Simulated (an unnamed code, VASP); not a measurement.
# Cross-check of Te2W between VASP and the unnamed code

One calculation is typed for both programs; each brings its own data sets. How far apart do they land? The cell is taken from a series of runs on this material, whose earlier steps may have relaxed, scaled, displaced or heated it; both programs get it as it stands.

Main program and level: unnamed code; plane waves, with VASP 6.6.1 beside it; LDA.

### 1. The structure

The cell holds 3 atoms: 1 W and 2 Te. Its edges and angles: a = 3.517 Å, b = 3.440 Å, c = 30.424 Å, α = 90.0°, β = 90.0°, γ = 120.7°. Vacuum lies along c.

As a file:

```
W Te
1.0
     3.51682    0.00000    0.00000
    -1.75841    2.95694    0.00000
     0.00000    0.00000   30.42400
W Te
1 2
Direct
  0.00000 0.00000 0.32869
  0.33666 0.67332 0.38888
  0.66334 0.32668 0.26849
```

### 2. VASP: zone-centre phonons, LDA

Second derivatives magnify differences that forces hide, and they need a tight electronic threshold.

Lines of VASP's logs that name or quote its potential files are left out.

INCAR

```
SYSTEM = Te2W
PREC = Accurate
ENCUT = 600
EDIFF = 1E-08
NELM = 120
ISMEAR = 1
SIGMA = 0.2
LREAL = .FALSE.
ALGO = Normal
GGA = PW92
NBANDS = 15
LASPH = .TRUE.
LORBIT = 11
LWAVE = .FALSE.
LCHARG = .FALSE.
ISIF = 2
IBRION = 8
GGA_COMPAT = .FALSE.
NELMDL = -8
KPAR = 2
```

POSCAR

```
Te2W
1.0
    3.5168174321      0.0000000000      0.0000000000
   -1.7584087160      2.9569448899      0.0000000000
    0.0000000000      0.0000000000     30.4240000000
W Te
1 2
Direct
    0.0000000000      0.0000000000      0.3286878780
    0.3366624060      0.6733248119      0.3888832030
    0.6633375940      0.3266751881      0.2684925530
```

KPOINTS

```
Automatic mesh
0
Gamma
15 15 1
0 0 0
```

Potentials, in the order of the species: W and Te (LDA family, release 64).

Started as:

```bash
mpirun -np 2 vasp_std
```

Numbers of over 12 decimals in the logs are rounded to 6 here.

What it wrote:

```text
[banner, memory and clock lines left out]
running    2 mpi-ranks, on    1 nodes
 distrk:  each k-point on    1 cores,    2 groups
 distr:  one band on    1 cores,    1 groups

 POSCAR found type information on POSCAR W Te
 POSCAR found :  2 types and       3 ions
|                                                                             |
|               ----> ADVICE to this user running VASP <----                  |
|                                                                             |
|     You enforced a specific xc type in the INCAR file but a different       |
|     [... a line on the potential file left out ...]
|     I HOPE YOU KNOW WHAT YOU ARE DOING!                                     |
|                                                                             |

 LDA part: xc-table for (Slater(with rela. corr.)+PW92), standard interpolation
 POSCAR, INCAR and KPOINTS ok, starting setup
 FFT: planning ... GRIDC
 FFT: planning ... GRID_SOFT
 FFT: planning ... GRID
 WAVECAR not read
 entering main loop
       N       E                     dE             d eps       ncg     rms          rms(c)
DAV:   1     0.124615657361E+03    0.12462E+03   -0.57049E+03  1920   0.925E+02
DAV:   2    -0.742083850862E+01   -0.13204E+03   -0.12409E+03  3317   0.143E+02
DAV:   3    -0.216564024268E+02   -0.14236E+02   -0.14033E+02  2648   0.577E+01
DAV:   4    -0.220681087160E+02   -0.41171E+00   -0.40997E+00  2503   0.130E+01
DAV:   5    -0.220818051614E+02   -0.13696E-01   -0.13695E-01  3066   0.225E+00
DAV:   6    -0.220819587219E+02   -0.15356E-03   -0.15356E-03  2636   0.210E-01
DAV:   7    -0.220819649797E+02   -0.62578E-05   -0.62577E-05  3113   0.371E-02
DAV:   8    -0.220819650880E+02   -0.10837E-06   -0.10817E-06  2742   0.376E-03    0.196E+01
DAV:   9    -0.215635604875E+02    0.51840E+00   -0.14647E+00  2396   0.684E+00    0.896E+00
DAV:  10    -0.214980989402E+02    0.65462E-01   -0.13981E+00  2424   0.700E+00    0.372E+00
DAV:  11    -0.213553967371E+02    0.14270E+00   -0.31255E-01  2319   0.385E+00    0.934E-01
DAV:  12    -0.213547019219E+02    0.69482E-03   -0.60926E-02  2529   0.141E+00    0.482E-01
DAV:  13    -0.213532616187E+02    0.14403E-02   -0.55939E-03  2480   0.510E-01    0.154E-01
DAV:  14    -0.213533691321E+02   -0.10751E-03   -0.62428E-04  2466   0.163E-01    0.131E-01
[...]
DAV:  23    -0.213543594359E+02   -0.28711E-05   -0.73549E-08  2499   0.112E-03    0.181E-03
DAV:  24    -0.213543625000E+02   -0.30641E-05   -0.43287E-08  2086   0.662E-04    0.795E-04
DAV:  25    -0.213543640104E+02   -0.15104E-05   -0.47955E-08  2224   0.108E-03    0.982E-04
DAV:  26    -0.213543650025E+02   -0.99214E-06   -0.18771E-08  1980   0.630E-04    0.464E-04
DAV:  27    -0.213543652091E+02   -0.20657E-06   -0.11706E-09  2010   0.318E-04    0.302E-04
DAV:  28    -0.213543653777E+02   -0.16856E-06   -0.22223E-09  1656   0.255E-04    0.131E-04
DAV:  29    -0.213543654605E+02   -0.82826E-07   -0.93218E-10  1821   0.185E-04    0.164E-04
DAV:  30    -0.213543654678E+02   -0.72753E-08    0.68534E-10  1828   0.778E-05
   1 F= -.21354365E+02 E0= -.21355112E+02  d E =0.224102E-02
 Linear response reoptimize wavefunctions to high precision
DAV:   1    -0.213543654800E+02   -0.12243E-07    0.72487E-10  1635   0.500E-05
DAV:   2    -0.213543654800E+02   -0.90949E-12    0.84912E-10  1800   0.172E-05
 Linear response DOF=           6
 Linear response progress:
  Degree of freedom:   1/  6
       N       E                     dE             d eps       ncg     rms          rms(c)
RMM:   1    -0.119066076990E+00   -0.11907E+00   -0.97587E-02  3180   0.172E+00
RMM:   2    -0.116958132130E+00    0.21079E-02   -0.25171E-03  2948   0.259E-01    0.104E-01
RMM:   3    -0.116738408978E+00    0.21972E-03   -0.15038E-04  3090   0.668E-02    0.590E-02
RMM:   4    -0.116738791492E+00   -0.38251E-06   -0.15829E-04  3043   0.721E-02    0.795E-03
RMM:   5    -0.116758595782E+00   -0.19804E-04   -0.24450E-06  3342   0.104E-02    0.288E-03
RMM:   6    -0.116763868976E+00   -0.52732E-05   -0.19935E-07  3365   0.243E-03    0.965E-04
RMM:   7    -0.116763892383E+00   -0.23407E-07   -0.22862E-08  3363   0.925E-04    0.393E-04
RMM:   8    -0.116762991229E+00    0.90115E-06   -0.31762E-09  3488   0.281E-04    0.138E-04
RMM:   9    -0.116762708988E+00    0.28224E-06    0.93156E-10  3471   0.102E-04    0.422E-05
RMM:  10    -0.116762713769E+00   -0.47806E-08    0.36835E-09  3557   0.323E-05    0.102E-05
 first order change of Fermi-energy   0.68036E-03
 force on displaced ion       1 direction 1 :  -8.483   0.000   0.000
 Linear response progress:
  Degree of freedom:   2/  6
       N       E                     dE             d eps       ncg     rms          rms(c)
RMM:   1    -0.119332218064E+00   -0.11933E+00   -0.96936E-02  3178   0.173E+00
RMM:   2    -0.117322874022E+00    0.20093E-02   -0.25194E-03  2939   0.257E-01    0.105E-01
RMM:   3    -0.117051448676E+00    0.27143E-03   -0.16772E-04  3087   0.699E-02    0.598E-02
RMM:   4    -0.117013809971E+00    0.37639E-04   -0.18286E-04  3031   0.770E-02    0.826E-03
RMM:   5    -0.117038154691E+00   -0.24345E-04   -0.25317E-06  3334   0.104E-02    0.332E-03
RMM:   6    -0.117044904557E+00   -0.67499E-05   -0.34733E-07  3358   0.304E-03    0.133E-03
RMM:   7    -0.117045726968E+00   -0.82241E-06   -0.42558E-08  3377   0.116E-03    0.436E-04
[...]
RMM:  11    -0.117043820595E+00   -0.59764E-07    0.33358E-10  3410   0.204E-05    0.375E-06
RMM:  12    -0.117043828286E+00   -0.76909E-08   -0.25743E-10  3572   0.583E-06    0.246E-06
 first order change of Fermi-energy   0.20121E-02
 force on displaced ion       1 direction 2 :  -0.000  -9.265  -0.367
 Linear response progress:
  Degree of freedom:   3/  6
       N       E                     dE             d eps       ncg     rms          rms(c)
RMM:   1    -0.162803508316E+00   -0.16280E+00   -0.13327E-01  3524   0.188E+00
RMM:   2    -0.153828934272E+00    0.89746E-02   -0.49089E-03  2971   0.393E-01    0.176E-01
RMM:   3    -0.153415743143E+00    0.41319E-03   -0.46847E-04  3245   0.113E-01    0.979E-02
RMM:   4    -0.153461925260E+00   -0.46182E-04   -0.21543E-04  3150   0.797E-02    0.316E-02
RMM:   5    -0.153545688798E+00   -0.83764E-04   -0.30874E-05  3235   0.281E-02    0.127E-02
RMM:   6    -0.153602499154E+00   -0.56810E-04   -0.20527E-06  3321   0.937E-03    0.355E-03
RMM:   7    -0.153599244507E+00    0.32546E-05   -0.20965E-07  3335   0.282E-03    0.917E-04
RMM:   8    -0.153598322861E+00    0.92165E-06    0.36374E-09  3421   0.750E-04    0.439E-04
RMM:   9    -0.153597726576E+00    0.59629E-06   -0.25989E-08  3372   0.400E-04    0.128E-04
RMM:  10    -0.153597456812E+00    0.26976E-06   -0.61423E-09  3462   0.186E-04    0.418E-05
RMM:  11    -0.153597578120E+00   -0.12131E-06    0.29647E-09  3518   0.852E-05    0.271E-05
RMM:  12    -0.153597626687E+00   -0.48568E-07    0.57963E-09  3593   0.116E-04    0.123E-05
RMM:  13    -0.153597607917E+00    0.18771E-07    0.32931E-08  3608   0.514E-05    0.726E-06
RMM:  14    -0.153597613234E+00   -0.53170E-08   -0.14775E-08  3728   0.711E-05    0.394E-06
 first order change of Fermi-energy   0.49453E-03
 force on displaced ion       1 direction 3 :  -0.000  -0.367 -18.606
 Linear response progress:
  Degree of freedom:   4/  6
       N       E                     dE             d eps       ncg     rms          rms(c)
RMM:   1    -0.386115984947E-01   -0.38612E-01    0.19130E-02  8090   0.105E+00
RMM:   2    -0.381727037695E-01    0.43889E-03   -0.14678E-03  5607   0.256E-01    0.714E-02
RMM:   3    -0.381758547392E-01   -0.31510E-05   -0.89530E-05  5623   0.578E-02    0.414E-02
RMM:   4    -0.381814675112E-01   -0.56128E-05   -0.16898E-05  5752   0.230E-02    0.137E-02
RMM:   5    -0.381820725224E-01   -0.60501E-06   -0.15469E-06  6064   0.696E-03    0.258E-03
RMM:   6    -0.381722370693E-01    0.98355E-05   -0.36241E-07  5818   0.336E-03    0.613E-04
RMM:   7    -0.381719404946E-01    0.29657E-06   -0.13852E-08  6240   0.638E-04    0.544E-04
RMM:   8    -0.381717346631E-01    0.20583E-06   -0.25485E-08  6114   0.230E-04    0.222E-04
RMM:   9    -0.381716128154E-01    0.12185E-06    0.12968E-09  6254   0.786E-05    0.398E-05
RMM:  10    -0.381715763721E-01    0.36443E-07    0.62516E-09  6362   0.244E-05    0.153E-05
RMM:  11    -0.381715608679E-01    0.15504E-07   -0.51741E-09  6274   0.884E-06    0.377E-06
RMM:  12    -0.381715569590E-01    0.39088E-08   -0.45585E-09  5880   0.397E-06    0.830E-07
 first order change of Fermi-energy  -0.35834E-03
 force on displaced ion       2 direction 1 :  -5.389   0.004  -0.001
 Linear response progress:
  Degree of freedom:   5/  6
       N       E                     dE             d eps       ncg     rms          rms(c)
RMM:   1    -0.378938793690E-01   -0.37894E-01    0.16148E-02  4528   0.103E+00
RMM:   2    -0.373700584863E-01    0.52382E-03   -0.14301E-03  3155   0.252E-01    0.694E-02
RMM:   3    -0.373732198202E-01   -0.31613E-05   -0.82375E-05  3185   0.562E-02    0.402E-02
RMM:   4    -0.373756539265E-01   -0.24341E-05   -0.14448E-05  3266   0.219E-02    0.142E-02
RMM:   5    -0.373763589461E-01   -0.70502E-06   -0.27590E-06  3326   0.937E-03    0.477E-03
RMM:   6    -0.373726553202E-01    0.37036E-05   -0.96489E-07  3300   0.445E-03    0.172E-03
RMM:   7    -0.373669168239E-01    0.57385E-05   -0.13033E-07  3415   0.173E-03    0.484E-04
RMM:   8    -0.373665706871E-01    0.34614E-06   -0.23644E-09  3565   0.341E-04    0.389E-04
RMM:   9    -0.373664124167E-01    0.15827E-06    0.16590E-09  3494   0.115E-04    0.473E-05
RMM:  10    -0.373663472813E-01    0.65135E-07    0.33930E-09  3576   0.307E-05    0.894E-06
RMM:  11    -0.373663256741E-01    0.21607E-07   -0.28866E-10  3527   0.108E-05    0.433E-06
RMM:  12    -0.373663110401E-01    0.14634E-07   -0.48284E-09  3460   0.755E-06    0.169E-06
RMM:  13    -0.373663118696E-01   -0.82953E-09   -0.84312E-09  3151   0.406E-06    0.101E-06
 first order change of Fermi-energy  -0.50684E-01
 force on displaced ion       2 direction 2 :  -0.000  -5.659  -0.179
 Linear response progress:
  Degree of freedom:   6/  6
       N       E                     dE             d eps       ncg     rms          rms(c)
RMM:   1    -0.904405583603E-01   -0.90441E-01    0.55773E-02  4586   0.118E+00
RMM:   2    -0.894256974081E-01    0.10149E-02   -0.28813E-03  3112   0.330E-01    0.203E-01
RMM:   3    -0.892545749976E-01    0.17112E-03   -0.74477E-04  3200   0.144E-01    0.177E-01
RMM:   4    -0.892030405412E-01    0.51534E-04   -0.24465E-04  3180   0.693E-02    0.890E-02
RMM:   5    -0.891781707324E-01    0.24870E-04   -0.72810E-05  3225   0.467E-02    0.170E-02
RMM:   6    -0.891738859459E-01    0.42848E-05   -0.32882E-06  3445   0.106E-02    0.822E-03
RMM:   7    -0.891699177265E-01    0.39682E-05   -0.15902E-06  3284   0.627E-03    0.290E-03
RMM:   8    -0.891710024414E-01   -0.10847E-05   -0.79127E-08  3427   0.138E-03    0.173E-03
RMM:   9    -0.891726536543E-01   -0.16512E-05   -0.26581E-08  3370   0.921E-04    0.682E-04
RMM:  10    -0.891742226409E-01   -0.15690E-05   -0.12944E-08  3371   0.393E-04    0.243E-04
RMM:  11    -0.891757386460E-01   -0.15160E-05   -0.29665E-08  3344   0.322E-04    0.859E-05
RMM:  12    -0.891769568454E-01   -0.12182E-05   -0.26992E-07  3500   0.288E-04    0.822E-05
RMM:  13    -0.891778325816E-01   -0.87574E-06   -0.21304E-07  3586   0.257E-04    0.451E-05
RMM:  14    -0.891778791294E-01   -0.46548E-07   -0.11954E-07  3690   0.151E-04    0.441E-05
RMM:  15    -0.891779160704E-01   -0.36941E-07   -0.73097E-09  3638   0.601E-05    0.199E-05
RMM:  16    -0.891779559463E-01   -0.39876E-07    0.21676E-08  3640   0.489E-05    0.106E-05
RMM:  17    -0.891779628269E-01   -0.68806E-08   -0.26676E-08  3604   0.220E-05    0.378E-06
 first order change of Fermi-energy  -0.23379E+00
 force on displaced ion       2 direction 3 :  -0.000  -0.181 -11.363
 Linear response finished
```

OUTCAR, selected parts (step 2):

```text
ion  position               nearest neighbor table
   1  0.000  0.000  0.329-   3 2.71   2 2.71   3 2.72   2 2.72   3 2.72   2 2.72
   2  0.337  0.673  0.389-   1 2.71   1 2.72   1 2.72
   3  0.663  0.327  0.268-   1 2.71   1 2.72   1 2.72

  LATTYP: Found a base centered orthorhombic cell.
 ALAT       =     3.5168174321
 B/A-ratio  =     1.6816027258
 C/A-ratio  =     8.6510035245

 Subroutine GETGRP returns: Found  4 space group operations
 (whereof  2 operations were pure point group operations)

The static configuration has the point symmetry C_1h.
 The point group associated with its full space group is C_2h.

 Found     64 irreducible k-points:

   k-points           NKPTS =     64   k-points in BZ     NKDIM =     64   number of bands    NBANDS=     15

   dimension x,y,z NGX =    28 NGY =   28 NGZ =  250
   dimension x,y,z NGXF=    56 NGYF=   56 NGZF=  500

   ENCUT  =  600.0 eV  44.10 Ry    6.64 a.u.   7.02  6.87 60.76*2*pi/ulx,y,z

   NELECT =      18.0000    total number of electrons

 k-points in reciprocal lattice and weights: Automatic mesh
   0.00000000  0.00000000  0.00000000       0.004
   0.06666667  0.00000000  0.00000000       0.018
   0.13333333  0.00000000  0.00000000       0.018
   0.20000000  0.00000000  0.00000000       0.018
   0.26666667  0.00000000  0.00000000       0.018
   0.33333333  0.00000000  0.00000000       0.018
   0.40000000 -0.00000000  0.00000000       0.018
   0.46666667  0.00000000  0.00000000       0.018
   0.00000000  0.06666667  0.00000000       0.009
[...]
0.00000000  0.46666667  0.00000000       0.009
   0.06666667  0.46666667  0.00000000       0.009

 average (electrostatic) potential at core
       1 -47.9491       2 -97.1043       3 -97.1043

  Total       -1.8607835     -0.0011568     -0.0842763     -0.0000000     -0.0078926     -0.0000000
  in kB       -9.4231707     -0.0058581     -0.4267828     -0.0000000     -0.0399686     -0.0000000
  external PRESSURE =      -3.2852705 kB  Pullay stress =       0.0000000 kB

  energy-cutoff  :      600.00
  volume of cell :      316.38
      direct lattice vectors                 reciprocal lattice vectors
     3.516817432  0.000000000  0.000000000     0.284347999  0.169093446  0.000000000
    -1.758408716  2.956944890  0.000000000     0.000000000  0.338186891  0.000000000
     0.000000000  0.000000000 30.424000000     0.000000000  0.000000000  0.032868788

 POSITION                                       TOTAL-FORCE (eV/Angst)
 -----------------------------------------------------------------------------------
      0.00000      0.00000     10.00000         0.000000      0.000000      0.000000
      0.00000      1.99098     11.83138        -0.000000     -0.002239     -0.021583
      1.75841      0.96596      8.16862         0.000000      0.002239      0.021583
 -----------------------------------------------------------------------------------
    total drift:                               -0.000000      0.000000      0.000001

 Eigenvectors and eigenvalues of the dynamical matrix
 ----------------------------------------------------

   1 f  =    6.526360 THz    41.006332 2PiTHz  217.695952 cm-1    26.990846 meV
             X         Y         Z           dx          dy          dz
      0.000000  0.000000 10.000000    -0.000000   -0.029671   -0.761759
      0.000000  1.990984 11.831383     0.000000    0.017634    0.457286
      1.758409  0.965961  8.168617     0.000000    0.017634    0.457286

   2 f  =    5.070766 THz    31.860560 2PiTHz  169.142536 cm-1    20.970992 meV
             X         Y         Z           dx          dy          dz
      0.000000  0.000000 10.000000    -0.000000    0.000000   -0.000000
      0.000000  1.990984 11.831383     0.000000    0.019045    0.706850
      1.758409  0.965961  8.168617    -0.000000   -0.019045   -0.706850

   3 f  =    4.599361 THz    28.898640 2PiTHz  153.418181 cm-1    19.021422 meV
             X         Y         Z           dx          dy          dz
      0.000000  0.000000 10.000000     0.000000    0.761881   -0.029501
      0.000000  1.990984 11.831383    -0.000000   -0.457184    0.017776
      1.758409  0.965961  8.168617    -0.000000   -0.457184    0.017776

   4 f  =    4.405070 THz    27.677874 2PiTHz  146.937332 cm-1    18.217899 meV
             X         Y         Z           dx          dy          dz
      0.000000  0.000000 10.000000     0.762347   -0.000000    0.000000
      0.000000  1.990984 11.831383    -0.457617    0.000000   -0.000000
      1.758409  0.965961  8.168617    -0.457617    0.000000   -0.000000

   5 f  =    3.577325 THz    22.476994 2PiTHz  119.326708 cm-1    14.794620 meV
             X         Y         Z           dx          dy          dz
      0.000000  0.000000 10.000000    -0.000000   -0.000000    0.000000
      0.000000  1.990984 11.831383     0.000000    0.706850   -0.019045
      1.758409  0.965961  8.168617    -0.000000   -0.706850    0.019045

   6 f  =    3.537944 THz    22.229559 2PiTHz  118.013114 cm-1    14.631755 meV
             X         Y         Z           dx          dy          dz
      0.000000  0.000000 10.000000     0.000000    0.000000    0.000000
      0.000000  1.990984 11.831383    -0.707107    0.000000   -0.000000
      1.758409  0.965961  8.168617     0.707107   -0.000000    0.000000

   7 f/i=    0.000366 THz     0.002299 2PiTHz    0.012203 cm-1     0.001513 meV
             X         Y         Z           dx          dy          dz
      0.000000  0.000000 10.000000     0.647168    0.000000    0.000000
      0.000000  1.990984 11.831383     0.539061    0.000000    0.000000
      1.758409  0.965961  8.168617     0.539061    0.000000    0.000000

   8 f/i=    0.000486 THz     0.003053 2PiTHz    0.016207 cm-1     0.002009 meV
             X         Y         Z           dx          dy          dz
      0.000000  0.000000 10.000000     0.000000   -0.295657   -0.575584
      0.000000  1.990984 11.831383     0.000000   -0.246424   -0.479500
      1.758409  0.965961  8.168617     0.000000   -0.246424   -0.479500

   9 f/i=    0.001414 THz     0.008882 2PiTHz    0.047154 cm-1     0.005846 meV
             X         Y         Z           dx          dy          dz
      0.000000  0.000000 10.000000     0.000000    0.575537   -0.295899
      0.000000  1.990984 11.831383     0.000000    0.479528   -0.246279
      1.758409  0.965961  8.168617     0.000000    0.479528   -0.246279

 ELASTIC MODULI CONTR FROM IONIC RELAXATION (kBar)
 Direction    XX          YY          ZZ          XY          YZ          ZX
 --------------------------------------------------------------------------------
 XX        -139.1170    -78.3179   -225.5520     -0.0000     73.4972      0.0000
 YY         -78.3179   -130.9521   -215.7720     -0.0000    -81.7439     -0.0000
 ZZ        -225.5520   -215.7720   -456.4598     -0.0000     -6.6973     -0.0000
 XY          -0.0000     -0.0000     -0.0000    -26.3441     -0.0000     70.1512
 YZ          73.4972    -81.7439     -6.6973     -0.0000   -213.3431     -0.0000
 ZX           0.0000     -0.0000     -0.0000     70.1512     -0.0000   -186.8047
 --------------------------------------------------------------------------------
```

This run has no spin polarisation, so a moment on W, if there is one, isn't seen. Energies printed during the response cycles are not total energies of the cell. The data set W keeps the semicore shell frozen, which is cheaper and a little less accurate.

[end of part 1 of 2]

[Lines on the potential files, build, host, timing and source positions are cut from VASP's logs without a mark.]

[Logs are printed without paths, hosts, clocks, repeated set-up lines and the standing remarks that a program may print on its own settings, such as how far it seeks lower states.]

[Hosts, paths, dates, database ids (printed as entryN), source tags and the programs' standing remarks are cut or masked in the printed files.]

[VASP runs that did not converge can be left out without a line of their own.]
